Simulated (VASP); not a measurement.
A convergence study with VASP on PtAl2 (fluorite): one setting is varied, all else stays as given below, so the limit is that of these other settings.

```
CELL_PARAMETERS angstrom
      0.00000     2.95500     2.95500
      2.95500     0.00000     2.95500
      2.95500     2.95500     0.00000
ATOMIC_POSITIONS crystal
  Al 0.25000 0.25000 0.25000
  Al 0.75000 0.75000 0.75000
  Pt 0.00000 0.00000 0.00000
```

Method: PBE GGA, VASP's PBE PAW potentials (set 64) (plane waves; VASP 6.6.1). The tightest run used: 550 eV cut-off, 18×18×18 Γ-centred mesh, first-order Methfessel-Paxton smearing of 0.10 eV, potentials Al Pt.

| setting | E (eV/atom) | pressure (GPa) | irreducible k-points |
|---|---|---|---|
| 1×1×1 mesh | 0.1120 | 50.29 | 1 |
| 2×2×2 mesh | -5.4158 | -1.96 | 3 |
| 3×3×3 mesh | -5.4428 | 1.81 | 4 |
| 4×4×4 mesh | -5.4047 | 2.74 | 8 |
| 5×5×5 mesh | -5.3903 | 2.46 | 10 |
| 6×6×6 mesh | -5.4206 | 2.26 | 16 |

Question: These are the cheaper rows. Estimate the results at 18×18×18 mesh, and how far the last row shown lies from them.

Answer: 
```
quantity        tightest run  last row shown is off by
--------------  ------------  ------------------------
E (eV/atom)          -5.4153                   -0.0052
pressure (GPa)          2.31                     -0.04
```

The compound is PtAl2 in the fluorite structure. The cell was not relaxed at this level.
